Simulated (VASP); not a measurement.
Calculation: modified Becke-Johnson potential (mBJ), VASP's PBE PAW potentials (set 64) (plane waves; VASP).

A VASP calculation is set up with these files.

### INCAR
```
EDIFF  =  1E-6   ! SCF stop (eV)
ISIF  =  0
ALGO  =  Normal   ! blocked Davidson
SYSTEM  =  Cd6Hg2Te8
NELM  =  200   ! most electronic steps
ISMEAR  =  0   ! Gaussian
LREAL  =  Auto   ! projection in real space or not
LMAXMIX  =  6
LCHARG  =  F
LMIXTAU  =  T
SIGMA  =  0.05   ! width (eV)
PREC  =  Accurate
LASPH  =  T   ! aspherical one-centre terms
ENCUT  =  400   ! plane-wave cut-off (eV)
METAGGA  =  MBJ
LWAVE  =  F
```

File KPOINTS:
```
Automatic mesh
0
Gamma
2 2 2
0 0 0
```

### POSCAR
```
Cd6Hg2Te8
9.3576710
  0.0000000000   0.7071067784   0.7071067784
  0.7071067784   0.0000000000   0.7071067784
  0.7071067784   0.7071067784   0.0000000000
Hg Te Cd
2 8 6
Cartesian
  0.0000000000   0.7071067784   0.7071067784
  0.7071067784   0.7071067784   0.7071067784
  0.1773357168   0.1773357168   0.1773357168
  0.5297710617   0.5297710617   0.1773357168
  0.5297710617   0.1773357168   0.5297710617
  0.8844424952   0.5297710617   0.5297710617
  0.1773357168   0.5297710617   0.5297710617
  0.5297710617   0.8844424952   0.5297710617
  0.5297710617   0.5297710617   0.8844424952
  0.8844424952   0.8844424952   0.8844424952
  0.3535533892   1.0606601676   0.7071067784
  0.3535533892   0.7071067784   1.0606601676
  0.7071067784   1.0606601676   1.0606601676
  0.0000000000   0.3535533892   0.3535533892
  0.3535533892   0.7071067784   0.3535533892
  0.3535533892   0.3535533892   0.7071067784
```

POTCAR, in this order: Hg Te Cd (PBE.64 set). Program: vasp_std. Read from the step before: WAVECAR.

Output of the run:

File OSZICAR:
```
       N       E                     dE             d eps       ncg     rms          rms(c)
DAV:   1     0.633604248604E+04    0.63360E+04   -0.71439E+00   516   0.127E+01    0.797E+00
DAV:   2     0.633572723809E+04   -0.31525E+00   -0.85666E+00   516   0.110E+01    0.114E+01
DAV:   3     0.633584144929E+04    0.11421E+00   -0.15507E-01   572   0.112E+00    0.114E+01
DAV:   4     0.633616149614E+04    0.32005E+00   -0.86290E-02   536   0.688E-01    0.104E+01
DAV:   5     0.633877661874E+04    0.26151E+01   -0.41950E+00   522   0.606E+00    0.340E+00
DAV:   6     0.634030096214E+04    0.15243E+01   -0.99360E-01   516   0.223E+00    0.468E+00
DAV:   7     0.634060632096E+04    0.30536E+00   -0.14241E-01   522   0.930E-01    0.367E+00
DAV:   8     0.634061197373E+04    0.56528E-02   -0.52803E-03   548   0.241E-01    0.321E+00
DAV:   9     0.634087907452E+04    0.26710E+00   -0.10098E-01   522   0.856E-01    0.120E+00
DAV:  10     0.634098137983E+04    0.10231E+00   -0.16326E-02   556   0.433E-01    0.626E-01
DAV:  11     0.634118680505E+04    0.20543E+00   -0.11394E-02   528   0.321E-01    0.500E-01
DAV:  12     0.634125203569E+04    0.65231E-01   -0.94507E-04   528   0.942E-02    0.529E-01
DAV:  13     0.634142255539E+04    0.17052E+00   -0.87197E-03   516   0.232E-01    0.466E-01
DAV:  14     0.634144164645E+04    0.19091E-01   -0.14973E-03   536   0.172E-01    0.248E-01
DAV:  15     0.634150281249E+04    0.61166E-01   -0.60429E-04   528   0.104E-01    0.234E-01
DAV:  16     0.634145590834E+04   -0.46904E-01   -0.95507E-04   528   0.120E-01    0.103E-01
DAV:  17     0.634149534415E+04    0.39436E-01   -0.38848E-04   528   0.819E-02    0.781E-02
DAV:  18     0.634147882877E+04   -0.16515E-01   -0.37113E-05   540   0.305E-02    0.494E-02
DAV:  19     0.634146698855E+04   -0.11840E-01   -0.25146E-05   528   0.185E-02    0.430E-02
DAV:  20     0.634145979774E+04   -0.71908E-02   -0.11312E-05   488   0.141E-02    0.263E-02
DAV:  21     0.634146331167E+04    0.35139E-02   -0.10820E-05   528   0.136E-02    0.786E-03
DAV:  22     0.634146444100E+04    0.11293E-02   -0.17269E-06   340   0.471E-03    0.121E-02
DAV:  23     0.634146345589E+04   -0.98511E-03   -0.15709E-06   336   0.495E-03    0.635E-03
DAV:  24     0.634146295614E+04   -0.49975E-03   -0.81678E-07   312   0.338E-03    0.524E-03
DAV:  25     0.634146230857E+04   -0.64757E-03   -0.16882E-07   276   0.127E-03    0.399E-03
DAV:  26     0.634146128730E+04   -0.10213E-02   -0.64546E-08   276   0.129E-03    0.229E-03
DAV:  27     0.634146103895E+04   -0.24835E-03   -0.13581E-08   276   0.451E-04    0.157E-03
DAV:  28     0.634146094479E+04   -0.94160E-04   -0.14141E-08   276   0.431E-04    0.617E-04
DAV:  29     0.634146097402E+04    0.29239E-04   -0.13640E-08   276   0.443E-04    0.269E-04
DAV:  30     0.634146097600E+04    0.19781E-05   -0.20486E-09   276   0.144E-04    0.127E-04
DAV:  31     0.634146101266E+04    0.36656E-04   -0.40948E-10   276   0.676E-05    0.104E-04
DAV:  32     0.634146100373E+04   -0.89274E-05   -0.18665E-10   276   0.485E-05    0.124E-04
DAV:  33     0.634146102402E+04    0.20293E-04   -0.14429E-10   276   0.561E-05    0.617E-05
DAV:  34     0.634146102714E+04    0.31159E-05   -0.20060E-10   276   0.385E-05    0.293E-05
DAV:  35     0.634146103079E+04    0.36479E-05    0.56367E-12   276   0.140E-05    0.241E-05
DAV:  36     0.634146103250E+04    0.17085E-05    0.52166E-12   276   0.715E-06    0.130E-05
DAV:  37     0.634146103452E+04    0.20207E-05    0.10078E-10   276   0.706E-06    0.409E-06
DAV:  38     0.634146103327E+04   -0.12512E-05   -0.50746E-11   276   0.459E-06    0.223E-06
DAV:  39     0.634146103320E+04   -0.63499E-07   -0.42911E-12   276   0.214E-06
   1 F= 0.63414610E+04 E0= 0.63414610E+04  d E =-.238832E-14
```

**OUTCAR**
```
------------------------ aborting loop because EDIFF is reached ----------------------------------------
  volume of cell :      579.41
      direct lattice vectors                 reciprocal lattice vectors
     0.000000000  6.616872594  6.616872594    -0.075564399  0.075564399  0.075564399
     6.616872594  0.000000000  6.616872594     0.075564399 -0.075564399  0.075564399
     6.616872594  6.616872594  0.000000000     0.075564399  0.075564399 -0.075564399
 POSITION                                       TOTAL-FORCE (eV/Angst)
 -----------------------------------------------------------------------------------
      0.00000      0.00000      0.00000         0.000000      0.000000      0.000000
      6.61687      6.61687      6.61687         0.000000      0.000000      0.000000
      1.65945      1.65945      1.65945         0.244266      0.244266      0.244266
      4.95742      4.95742      1.65945        -0.244266     -0.244266      0.244266
      4.95742      1.65945      4.95742        -0.244266      0.244266     -0.244266
      8.27632      4.95742      4.95742         0.244266     -0.244266     -0.244266
      1.65945      4.95742      4.95742         0.244266     -0.244266     -0.244266
      4.95742      8.27632      4.95742        -0.244266      0.244266     -0.244266
      4.95742      4.95742      8.27632        -0.244266     -0.244266      0.244266
      8.27632      8.27632      8.27632         0.244266      0.244266      0.244266
      3.30844      3.30844      0.00000         0.000000      0.000000      0.000000
      3.30844      0.00000      3.30844         0.000000      0.000000      0.000000
      6.61687      3.30844      3.30844         0.000000      0.000000      0.000000
      0.00000      3.30844      3.30844         0.000000      0.000000      0.000000
      3.30844      6.61687      3.30844         0.000000      0.000000      0.000000
      3.30844      3.30844      6.61687         0.000000      0.000000      0.000000
 -----------------------------------------------------------------------------------
    total drift:                                0.000141      0.000141      0.000143
  FREE ENERGIE OF THE ION-ELECTRON SYSTEM (eV)
  ---------------------------------------------------
  free  energy   TOTEN  =      6341.4610332018 eV

  energy  without entropy=     6341.4610332018  energy(sigma->0) =     6341.46103320

     CMBJ =    1.0000

     CMBJA=   -0.0120

     CMBJB=    1.0230

     CMBJE=    0.5000

    CMBJ =    1.2496
```
(Selected blocks of OUTCAR.)

**OUTCAR**
```
 val. band max:        2.1000544159   @ k =   0.0000   0.0000   0.0000

 cond. band min:       3.2386973613   @ k =   0.0000   0.0000   0.0000


 Fermi energy:         2.3697817995

 k-point     1 :       0.0000    0.0000    0.0000
  band No.  band energies     occupation
      1      -8.6282      2.00000
      2      -8.3591      2.00000
      3      -8.2989      2.00000
      4      -8.2987      2.00000
      5      -8.2987      2.00000
      6      -8.2190      2.00000
      7      -8.2189      2.00000
      8      -8.2189      2.00000
      9      -6.1398      2.00000
     10      -6.1398      2.00000
     11      -6.1396      2.00000
     12      -6.1269      2.00000
     13      -6.1269      2.00000
     14      -6.1269      2.00000
     15      -6.1090      2.00000
     16      -6.1090      2.00000
     17      -6.0535      2.00000
     18      -6.0534      2.00000
     19      -6.0534      2.00000
     20      -6.0193      2.00000
     21      -5.9851      2.00000
     22      -5.9851      2.00000
     23      -5.9690      2.00000
     24      -5.9689      2.00000
     25      -5.9689      2.00000
     26      -5.9412      2.00000
     27      -5.9411      2.00000
     28      -5.9411      2.00000
     29      -5.9391      2.00000
     30      -5.9391      2.00000
     31      -5.9222      2.00000
     32      -5.8055      2.00000
     33      -5.8055      2.00000
     34      -5.8053      2.00000
     35      -5.6693      2.00000
     36      -5.6692      2.00000
     37      -5.6692      2.00000
     38      -5.6365      2.00000
     39      -4.1356      2.00000
     40      -4.1356      2.00000
     41      -4.1355      2.00000
     42      -4.1235      2.00000
     43      -4.1235      2.00000
     44      -4.1235      2.00000
     45      -4.1089      2.00000
     46      -4.1089      2.00000
     47      -4.0798      2.00000
     48      -4.0798      2.00000
     49      -2.2499      2.00000
     50      -2.2097      2.00000
     51      -1.6835      2.00000
...
```

mBJ is a potential without an energy functional, so only the levels count. Unless said otherwise, spin-orbit coupling is left out, though it shifts the bands of the heavy elements here.

The cell's shape comes from a PBE relaxation.
